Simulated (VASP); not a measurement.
Input:

```xyz
3
Lattice="0.0000 2.6788 2.6788 2.6788 0.0000 2.6788 2.6788 2.6788 0.0000" Properties=species:S:1:pos:R:3 pbc="T T T"
Si     1.3394     1.3394     1.3394
Si     4.0182     4.0182     4.0182
Ni     0.0000     0.0000     0.0000
```

The numbers are results of LDA (Ceperley-Alder, Perdew-Zunger), VASP's LDA PAW potentials (set 64) (plane waves; VASP), not measurements. Run with 480 eV cut-off, 14×14×14 Γ-centred mesh, first-order Methfessel-Paxton smearing of 0.10 eV, potentials Si Ni.

Stress in GPa, positive for a compressed cell; the cube axes lie along x, y and z, and the ions stay on their sites.

| strain | σxx | σyy | σzz |
|---|---|---|---|
| none | -0.34 | -0.34 | -0.34 |
| εxx = +0.5 %, εyy = +0.5 % | -2.01 | -2.01 | -1.78 |
| εxx = -0.5 %, εyy = -0.5 % | 1.43 | 1.43 | 1.15 |
| εxx = +1.0 %, εyy = +1.0 % | -3.61 | -3.61 | -3.15 |
| εxx = -1.0 %, εyy = -1.0 % | 3.28 | 3.28 | 2.71 |
| εxx = -1.5 %, εyy = -1.5 % | 5.19 | 5.19 | 4.39 |
| εxx = -2.0 %, εyy = -2.0 % | 7.14 | 7.14 | 6.16 |

Q: Fit C11 and C12 to these rows, and predict the stress for εxx = -2.5 %, εyy = -2.5 %.

A: Least squares on Δσ_i = −C11 ε_i − C12 (ε_j + ε_k) over all components shown gives C11 = 207 GPa and C12 = 157 GPa, and so σxx, σyy, σzz = 8.76, 8.76, 7.49 GPa. The run gave 9.24, 9.24, 7.97 GPa; the difference holds the non-linear terms and numerical noise.

Left out are shears, moved atoms, failed runs and, from the fit, strains over 2.5 %.

The compound is NiSi2 in the fluorite structure. The run is not spin-polarised, so no magnetic state was tried.
